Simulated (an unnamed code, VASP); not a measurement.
# PbF2: VASP beside the unnamed code

Wanted: the spread between two codes on one cell, functional and k mesh. The cell is taken from a series of runs on this material, whose earlier steps may have relaxed, scaled, displaced or heated it; both programs get it as it stands.

Main program and level: unnamed code; plane waves, with VASP 6.6.1 beside it; PBEsol.

## Step 1: Set-up

The cell holds 3 atoms: 1 Pb and 2 F. Its edges and angles: a = 3.922 Å, b = 3.922 Å, c = 27.600 Å, α = 90.0°, β = 90.0°, γ = 120.0°. Vacuum lies along c.

## Step 2: VASP: zone-centre phonons, PBEsol

Second derivatives magnify differences that forces hide, and they need a tight electronic threshold.

Lines of VASP's logs that name or quote its potential files are left out.

Input file INCAR:

```
SYSTEM = PbF2
PREC = Accurate
ENCUT = 600
EDIFF = 1E-08
NELM = 120
ISMEAR = 0
SIGMA = 0.01
LREAL = .FALSE.
ALGO = Normal
GGA = PS
NBANDS = 20
LORBIT = 11
LWAVE = .FALSE.
LCHARG = .FALSE.
ISIF = 2
IBRION = 8
LASPH = .TRUE.
GGA_COMPAT = .FALSE.
EFERMI = MIDGAP
NELMDL = -8
KPAR = 2
```

Input file POSCAR:

```
PbF2
1.0
    3.9217949026      0.0000000000      0.0000000000
   -1.9608974513      3.3963740141      0.0000000000
    0.0000000000      0.0000000000     27.6000000000
Pb F
1 2
Direct
    0.0000000000      0.0000000000      0.3623188406
    0.3333333333      0.6666666667      0.3980907034
    0.6666666667      0.3333333333      0.3265469778
```

Input file KPOINTS:

```
Automatic mesh
0
Gamma
9 9 1
0 0 0
```

PAW data sets: Pb_d and F (PBE family, release 64).

Launch:

```
mpirun -np 2 vasp_std
```

Numbers of over 12 decimals in the logs are rounded to 6 here.

The log of the run:

```text
[banner, memory and clock lines left out]
running    2 mpi-ranks, on    1 nodes
 distrk:  each k-point on    1 cores,    2 groups
 distr:  one band on    1 cores,    1 groups

 POSCAR found type information on POSCAR PbF
 POSCAR found :  2 types and       3 ions
|                                                                             |
|               ----> ADVICE to this user running VASP <----                  |
|                                                                             |
|     You enforced a specific xc type in the INCAR file but a different       |
|     [... a line on the potential file left out ...]
|     I HOPE YOU KNOW WHAT YOU ARE DOING!                                     |
|                                                                             |

 LDA part: xc-table for (Slater+PW92), standard interpolation
 POSCAR, INCAR and KPOINTS ok, starting setup
 FFT: planning ... GRIDC
 FFT: planning ... GRID_SOFT
 FFT: planning ... GRID
 WAVECAR not read
 entering main loop
       N       E                     dE             d eps       ncg     rms          rms(c)
DAV:   1     0.333700057954E+03    0.33370E+03   -0.11236E+04   496   0.115E+03
DAV:   2     0.365722000288E+02   -0.29713E+03   -0.28710E+03   696   0.299E+02
DAV:   3    -0.144394522283E+02   -0.51012E+02   -0.50080E+02   568   0.150E+02
DAV:   4    -0.163292725509E+02   -0.18898E+01   -0.18868E+01   676   0.441E+01
DAV:   5    -0.163657071362E+02   -0.36435E-01   -0.36426E-01   516   0.454E+00
DAV:   6    -0.163675823725E+02   -0.18752E-02   -0.18752E-02   708   0.120E+00
DAV:   7    -0.163675940582E+02   -0.11686E-04   -0.11686E-04   544   0.659E-02
DAV:   8    -0.163675946497E+02   -0.59152E-06   -0.59155E-06   728   0.148E-02    0.754E+00
DAV:   9    -0.145096396031E+02    0.18580E+01   -0.96812E+00   708   0.243E+01    0.290E+00
DAV:  10    -0.144789684614E+02    0.30671E-01   -0.42260E-01   496   0.398E+00    0.179E+00
DAV:  11    -0.144498842490E+02    0.29084E-01   -0.15223E-01   540   0.425E+00    0.489E-01
DAV:  12    -0.144471931079E+02    0.26911E-02   -0.24007E-02   624   0.120E+00    0.124E-01
DAV:  13    -0.144485701619E+02   -0.13771E-02   -0.21613E-03   524   0.303E-01    0.434E-02
DAV:  14    -0.144485512562E+02    0.18906E-04   -0.18774E-04   600   0.103E-01    0.202E-02
[...]
DAV:  21    -0.144490018268E+02   -0.69922E-05   -0.13110E-07   612   0.235E-03    0.511E-04
DAV:  22    -0.144490092078E+02   -0.73809E-05   -0.18159E-07   492   0.172E-03    0.199E-04
DAV:  23    -0.144490127365E+02   -0.35287E-05   -0.58412E-08   504   0.117E-03    0.362E-04
DAV:  24    -0.144490132024E+02   -0.46591E-06   -0.13883E-08   528   0.873E-04    0.811E-05
DAV:  25    -0.144490135911E+02   -0.38869E-06   -0.26589E-09   480   0.339E-04    0.377E-05
DAV:  26    -0.144490136251E+02   -0.34027E-07    0.14735E-10   456   0.151E-04    0.266E-05
DAV:  27    -0.144490136618E+02   -0.36735E-07    0.16003E-10   400   0.110E-04    0.109E-05
DAV:  28    -0.144490136650E+02   -0.31159E-08    0.40193E-10   412   0.353E-05
   1 F= -.14449014E+02 E0= -.14449014E+02  d E =0.000000E+00
 Linear response reoptimize wavefunctions to high precision
DAV:   1    -0.144490136692E+02   -0.42069E-08    0.39595E-10   416   0.319E-05
DAV:   2    -0.144490136691E+02    0.56389E-10    0.41430E-10   424   0.790E-06
 Linear response DOF=           4
 Linear response progress:
  Degree of freedom:   1/  4
       N       E                     dE             d eps       ncg     rms          rms(c)
RMM:   1    -0.327690090835E+00   -0.32769E+00   -0.22309E-01  1403   0.495E+00
RMM:   2    -0.329041462394E+00   -0.13514E-02   -0.12358E-02  1582   0.957E-01    0.586E-02
RMM:   3    -0.328663302787E+00    0.37816E-03   -0.12260E-03  1613   0.258E-01    0.335E-02
RMM:   4    -0.328011015210E+00    0.65229E-03   -0.17364E-04  1691   0.102E-01    0.790E-03
RMM:   5    -0.328014889741E+00   -0.38745E-05   -0.23993E-05  1688   0.410E-02    0.384E-03
RMM:   6    -0.328010460573E+00    0.44292E-05   -0.84683E-06  1708   0.215E-02    0.141E-03
RMM:   7    -0.328020168816E+00   -0.97082E-05   -0.28409E-06  1771   0.106E-02    0.619E-04
RMM:   8    -0.328015569028E+00    0.45998E-05   -0.16687E-06  1737   0.668E-03    0.145E-04
RMM:   9    -0.328015202914E+00    0.36611E-06   -0.36385E-07  1730   0.331E-03    0.706E-05
RMM:  10    -0.328015523254E+00   -0.32034E-06   -0.29218E-07  1791   0.191E-03    0.142E-05
RMM:  11    -0.328015560487E+00   -0.37233E-07    0.70228E-08  1813   0.102E-03    0.111E-05
RMM:  12    -0.328015646156E+00   -0.85669E-07    0.39438E-08  1784   0.560E-04    0.473E-06
RMM:  13    -0.328015608104E+00    0.38052E-07    0.58550E-09  1873   0.297E-04    0.446E-06
RMM:  14    -0.328015642476E+00   -0.34371E-07   -0.25561E-10  1796   0.139E-04    0.337E-06
RMM:  15    -0.328015702409E+00   -0.59934E-07    0.82020E-10  1793   0.773E-05    0.143E-06
RMM:  16    -0.328015684348E+00    0.18061E-07    0.17541E-09  1726   0.394E-05    0.735E-07
RMM:  17    -0.328015685629E+00   -0.12802E-08    0.17248E-09  1635   0.230E-05    0.606E-07
 first order change of Fermi-energy  -0.15454E-04
 force on displaced ion       1 direction 1 :  -1.251   0.000   0.000
 Linear response progress:
  Degree of freedom:   2/  4
       N       E                     dE             d eps       ncg     rms          rms(c)
RMM:   1    -0.370758574641E+00   -0.37076E+00   -0.22418E-01   705   0.473E+00
RMM:   2    -0.373540481402E+00   -0.27819E-02   -0.11669E-02   798   0.788E-01    0.672E-02
RMM:   3    -0.373138243262E+00    0.40224E-03   -0.10716E-03   865   0.228E-01    0.503E-02
RMM:   4    -0.373055896357E+00    0.82347E-04   -0.19375E-04   853   0.973E-02    0.293E-02
RMM:   5    -0.373083392212E+00   -0.27496E-04   -0.18158E-04   891   0.902E-02    0.105E-02
RMM:   6    -0.373232295102E+00   -0.14890E-03   -0.35488E-05   878   0.407E-02    0.585E-03
RMM:   7    -0.373399514335E+00   -0.16722E-03   -0.25249E-05   907   0.243E-02    0.231E-03
RMM:   8    -0.373420597497E+00   -0.21083E-04   -0.82963E-06   872   0.147E-02    0.151E-03
RMM:   9    -0.373440662494E+00   -0.20065E-04   -0.92598E-06   874   0.124E-02    0.107E-03
RMM:  10    -0.373435586030E+00    0.50765E-05   -0.37813E-06   930   0.750E-03    0.662E-04
RMM:  11    -0.373436052688E+00   -0.46666E-06   -0.79231E-07   924   0.424E-03    0.265E-04
RMM:  12    -0.373435472657E+00    0.58003E-06   -0.52301E-07   889   0.271E-03    0.154E-04
RMM:  13    -0.373435276582E+00    0.19607E-06   -0.20053E-07   931   0.147E-03    0.133E-04
RMM:  14    -0.373436624321E+00   -0.13477E-05   -0.10683E-08   920   0.872E-04    0.409E-05
RMM:  15    -0.373436261002E+00    0.36332E-06   -0.21149E-08   903   0.521E-04    0.556E-05
RMM:  16    -0.373436138514E+00    0.12249E-06    0.35856E-08   910   0.328E-04    0.102E-05
RMM:  17    -0.373436163783E+00   -0.25270E-07    0.28612E-08   911   0.213E-04    0.112E-05
RMM:  18    -0.373436143878E+00    0.19905E-07   -0.70372E-09   902   0.151E-04    0.684E-06
RMM:  19    -0.373436136989E+00    0.68894E-08   -0.83465E-10   887   0.103E-04    0.415E-06
 first order change of Fermi-energy   0.66078E-03
 force on displaced ion       1 direction 3 :  -0.000  -0.000  -6.151
 Linear response progress:
  Degree of freedom:   3/  4
       N       E                     dE             d eps       ncg     rms          rms(c)
RMM:   1    -0.540841164260E+00   -0.54084E+00    0.60243E-01  3697   0.431E+00
RMM:   2    -0.528271547668E+00    0.12570E-01   -0.25681E-02  2454   0.157E+00    0.756E-02
RMM:   3    -0.529320129571E+00   -0.10486E-02   -0.74371E-03  2559   0.796E-01    0.451E-02
RMM:   4    -0.530400780647E+00   -0.10807E-02   -0.17987E-03  2562   0.352E-01    0.151E-02
RMM:   5    -0.530579805926E+00   -0.17903E-03   -0.42399E-04  2754   0.153E-01    0.746E-03
RMM:   6    -0.530607252684E+00   -0.27447E-04   -0.10183E-04  2628   0.638E-02    0.176E-03
RMM:   7    -0.530625752121E+00   -0.18499E-04   -0.19829E-05  2755   0.272E-02    0.734E-04
RMM:   8    -0.530631820427E+00   -0.60683E-05   -0.31953E-06  2922   0.100E-02    0.279E-04
RMM:   9    -0.530631167048E+00    0.65338E-06   -0.74886E-07  2973   0.447E-03    0.106E-04
RMM:  10    -0.530630330051E+00    0.83700E-06   -0.31603E-07  3090   0.219E-03    0.487E-05
RMM:  11    -0.530630536245E+00   -0.20619E-06   -0.37564E-08  3069   0.910E-04    0.308E-05
RMM:  12    -0.530631026919E+00   -0.49067E-06   -0.12315E-08  2892   0.473E-04    0.938E-06
RMM:  13    -0.530630960542E+00    0.66377E-07   -0.37765E-09  2990   0.232E-04    0.585E-06
RMM:  14    -0.530631000328E+00   -0.39785E-07    0.81945E-10  3058   0.106E-04    0.223E-06
RMM:  15    -0.530631001661E+00   -0.13328E-08   -0.21293E-09  2915   0.551E-05    0.154E-06
 first order change of Fermi-energy  -0.44876E-04
 force on displaced ion       2 direction 1 :  -2.434   0.000   0.001
 Linear response progress:
  Degree of freedom:   4/  4
       N       E                     dE             d eps       ncg     rms          rms(c)
RMM:   1    -0.559874163954E+00   -0.55987E+00    0.55626E-01   961   0.414E+00
RMM:   2    -0.551693379242E+00    0.81808E-02   -0.22102E-02   746   0.125E+00    0.714E-02
RMM:   3    -0.552497290053E+00   -0.80391E-03   -0.47222E-03   794   0.644E-01    0.444E-02
RMM:   4    -0.553199772389E+00   -0.70248E-03   -0.88539E-04   782   0.251E-01    0.213E-02
RMM:   5    -0.553603808319E+00   -0.40404E-03   -0.31618E-04   831   0.149E-01    0.755E-03
RMM:   6    -0.553530898683E+00    0.72910E-04   -0.88255E-05   815   0.743E-02    0.463E-03
RMM:   7    -0.553480366249E+00    0.50532E-04   -0.28398E-05   811   0.392E-02    0.202E-03
RMM:   8    -0.553452630371E+00    0.27736E-04   -0.12187E-05   831   0.240E-02    0.159E-03
RMM:   9    -0.553434241374E+00    0.18389E-04   -0.56016E-06   829   0.135E-02    0.823E-04
RMM:  10    -0.553415078976E+00    0.19162E-04   -0.16731E-06   819   0.776E-03    0.528E-04
RMM:  11    -0.553413502205E+00    0.15768E-05   -0.12532E-06   871   0.540E-03    0.361E-04
RMM:  12    -0.553417016407E+00   -0.35142E-05   -0.80285E-07   864   0.388E-03    0.311E-04
RMM:  13    -0.553410487929E+00    0.65285E-05   -0.27680E-07   887   0.264E-03    0.129E-04
RMM:  14    -0.553410332935E+00    0.15499E-06   -0.66662E-08   872   0.134E-03    0.108E-04
RMM:  15    -0.553409866394E+00    0.46654E-06   -0.17131E-08   864   0.102E-03    0.671E-05
RMM:  16    -0.553410539456E+00   -0.67306E-06   -0.26235E-08   877   0.598E-04    0.256E-05
RMM:  17    -0.553410271563E+00    0.26789E-06   -0.87554E-09   904   0.361E-04    0.122E-05
RMM:  18    -0.553410245476E+00    0.26086E-07   -0.57380E-09   906   0.242E-04    0.166E-05
RMM:  19    -0.553410180646E+00    0.64830E-07    0.14833E-09   903   0.153E-04    0.636E-06
RMM:  20    -0.553410105699E+00    0.74948E-07    0.88931E-10   920   0.108E-04    0.585E-06
RMM:  21    -0.553410086460E+00    0.19238E-07   -0.33368E-10   860   0.794E-05    0.246E-06
RMM:  22    -0.553410116617E+00   -0.30156E-07   -0.54756E-10   898   0.444E-05    0.134E-06
RMM:  23    -0.553410118946E+00   -0.23298E-08   -0.12681E-09   900   0.305E-05    0.126E-06
 first order change of Fermi-energy  -0.17335E+01
 force on displaced ion       2 direction 3 :  -0.000   0.000  -3.419
 Linear response finished
```

OUTCAR, selected parts (step 2):

```text
ion  position               nearest neighbor table
   1  0.000  0.000  0.362-   3 2.47   2 2.47   3 2.47   2 2.47   3 2.47   2 2.47
   2  0.333  0.667  0.398-   1 2.47   1 2.47   1 2.47
   3  0.667  0.333  0.327-   1 2.47   1 2.47   1 2.47

  LATTYP: Found a hexagonal cell.
 ALAT       =     3.9217949026
 C/A-ratio  =     7.0375939297

 Subroutine GETGRP returns: Found 12 space group operations
 (whereof  6 operations were pure point group operations)

The static configuration has the point symmetry C_3v.
 The point group associated with its full space group is D_3d.

 Found     12 irreducible k-points:

   k-points           NKPTS =     12   k-points in BZ     NKDIM =     12   number of bands    NBANDS=     20

   dimension x,y,z NGX =    32 NGY =   32 NGZ =  224
   dimension x,y,z NGXF=    64 NGYF=   64 NGZF=  448

   ENCUT  =  600.0 eV  44.10 Ry    6.64 a.u.   7.83  7.83 55.12*2*pi/ulx,y,z

   NELECT =      28.0000    total number of electrons

 k-points in reciprocal lattice and weights: Automatic mesh
   0.00000000  0.00000000  0.00000000       0.012
   0.11111111 -0.00000000  0.00000000       0.074
   0.22222222 -0.00000000  0.00000000       0.074
   0.33333333  0.00000000  0.00000000       0.074
   0.44444444 -0.00000000  0.00000000       0.074
   0.11111111  0.11111111  0.00000000       0.074
   0.22222222  0.11111111  0.00000000       0.148
   0.33333333  0.11111111  0.00000000       0.148
   0.44444444  0.11111111  0.00000000       0.074
   0.22222222  0.22222222  0.00000000       0.074
   0.33333333  0.22222222  0.00000000       0.148
   0.33333333  0.33333333  0.00000000       0.025

 average (electrostatic) potential at core
       1-100.6684       2 -82.7799       3 -82.7799

  Total       -0.0572506     -0.0572506     -0.0922686      0.0000000     -0.0000000      0.0000000
  in kB       -0.2495062     -0.2495062     -0.4021196      0.0000000     -0.0000000      0.0000000
  external PRESSURE =      -0.3003773 kB  Pullay stress =       0.0000000 kB

  energy-cutoff  :      600.00
  volume of cell :      367.63
      direct lattice vectors                 reciprocal lattice vectors
     3.921794903  0.000000000  0.000000000     0.254985287  0.147215824  0.000000000
    -1.960897451  3.396374014  0.000000000     0.000000000  0.294431649  0.000000000
     0.000000000  0.000000000 27.600000000     0.000000000  0.000000000  0.036231884

 POSITION                                       TOTAL-FORCE (eV/Angst)
 -----------------------------------------------------------------------------------
      0.00000      0.00000     10.00000        -0.000000      0.000000      0.000000
     -0.00000      2.26425     10.98730        -0.000000     -0.000000      0.004840
      1.96090      1.13212      9.01270         0.000000      0.000000     -0.004840
 -----------------------------------------------------------------------------------
    total drift:                                0.000000      0.000000     -0.000207

 Eigenvectors and eigenvalues of the dynamical matrix
 ----------------------------------------------------

   1 f  =    7.380580 THz    46.373552 2PiTHz  246.189648 cm-1    30.523612 meV
             X         Y         Z           dx          dy          dz
      0.000000  0.000000 10.000000    -0.000000   -0.000000   -0.000000
     -0.000000  2.264249 10.987303     0.000025   -0.707107   -0.000000
      1.960897  1.132125  9.012697    -0.000025    0.707107    0.000000

   2 f  =    7.380580 THz    46.373552 2PiTHz  246.189648 cm-1    30.523612 meV
             X         Y         Z           dx          dy          dz
      0.000000  0.000000 10.000000    -0.000000   -0.000000   -0.000000
     -0.000000  2.264249 10.987303    -0.707107   -0.000025    0.000000
      1.960897  1.132125  9.012697     0.707107    0.000025   -0.000000

   3 f  =    6.965153 THz    43.763348 2PiTHz  232.332503 cm-1    28.805546 meV
             X         Y         Z           dx          dy          dz
      0.000000  0.000000 10.000000     0.000000    0.000000   -0.000000
     -0.000000  2.264249 10.987303    -0.000000    0.000000   -0.707107
      1.960897  1.132125  9.012697     0.000000   -0.000000    0.707107

   4 f  =    6.833705 THz    42.937435 2PiTHz  227.947866 cm-1    28.261921 meV
             X         Y         Z           dx          dy          dz
      0.000000  0.000000 10.000000     0.000000    0.000000    0.394150
     -0.000000  2.264249 10.987303    -0.000000   -0.000000   -0.649864
      1.960897  1.132125  9.012697     0.000000    0.000000   -0.649864

   5 f  =    3.104146 THz    19.503927 2PiTHz  103.543178 cm-1    12.837712 meV
             X         Y         Z           dx          dy          dz
      0.000000  0.000000 10.000000    -0.000037    0.391328    0.000000
     -0.000000  2.264249 10.987303     0.000062   -0.650716    0.000000
      1.960897  1.132125  9.012697     0.000062   -0.650716    0.000000

   6 f  =    3.104146 THz    19.503927 2PiTHz  103.543178 cm-1    12.837712 meV
             X         Y         Z           dx          dy          dz
      0.000000  0.000000 10.000000     0.391328    0.000037    0.000000
     -0.000000  2.264249 10.987303    -0.650716   -0.000062    0.000000
      1.960897  1.132125  9.012697    -0.650716   -0.000062    0.000000

   7 f/i=    0.003705 THz     0.023277 2PiTHz    0.123575 cm-1     0.015321 meV
             X         Y         Z           dx          dy          dz
      0.000000  0.000000 10.000000     0.000000    0.000000   -0.919046
     -0.000000  2.264249 10.987303     0.000000    0.000000   -0.278706
      1.960897  1.132125  9.012697     0.000000    0.000000   -0.278706

   8 f/i=    0.007841 THz     0.049269 2PiTHz    0.261559 cm-1     0.032429 meV
             X         Y         Z           dx          dy          dz
      0.000000  0.000000 10.000000    -0.639588    0.661657    0.000000
     -0.000000  2.264249 10.987303    -0.192318    0.198954    0.000000
      1.960897  1.132125  9.012697    -0.192318    0.198954    0.000000

   9 f/i=    0.007841 THz     0.049269 2PiTHz    0.261559 cm-1     0.032429 meV
             X         Y         Z           dx          dy          dz
      0.000000  0.000000 10.000000    -0.661657   -0.639588   -0.000000
     -0.000000  2.264249 10.987303    -0.198954   -0.192318   -0.000000
      1.960897  1.132125  9.012697    -0.198954   -0.192318   -0.000000

 ELASTIC MODULI CONTR FROM IONIC RELAXATION (kBar)
 Direction    XX          YY          ZZ          XY          YZ          ZX
 --------------------------------------------------------------------------------
 XX         -92.3670    -63.8409    -50.1647     -0.0000     20.7211      0.0000
 YY         -63.8409    -92.3670    -50.1647      0.0000    -20.7211     -0.0000
 ZZ         -50.1647    -50.1647    -32.2198     -0.0000      0.0000      0.0000
 XY          -0.0000      0.0000     -0.0000    -14.2631      0.0000     24.6364
 YZ          20.7211    -20.7211      0.0000      0.0000    -30.1032     -0.0000
 ZX           0.0000     -0.0000      0.0000     24.6364     -0.0000    -42.5540
 --------------------------------------------------------------------------------
```

(Continued in part 2 of 2.)

[Lines on the potential files, build, host, timing and source positions are cut from VASP's logs without a mark.]

[Logs are printed without paths, hosts, clocks, repeated set-up lines and the standing remarks that a program may print on its own settings, such as how far it seeks lower states.]

[Hosts, paths, dates, database ids (printed as entryN), source tags and the programs' standing remarks are cut or masked in the printed files.]

[VASP runs that did not converge can be left out without a line of their own.]
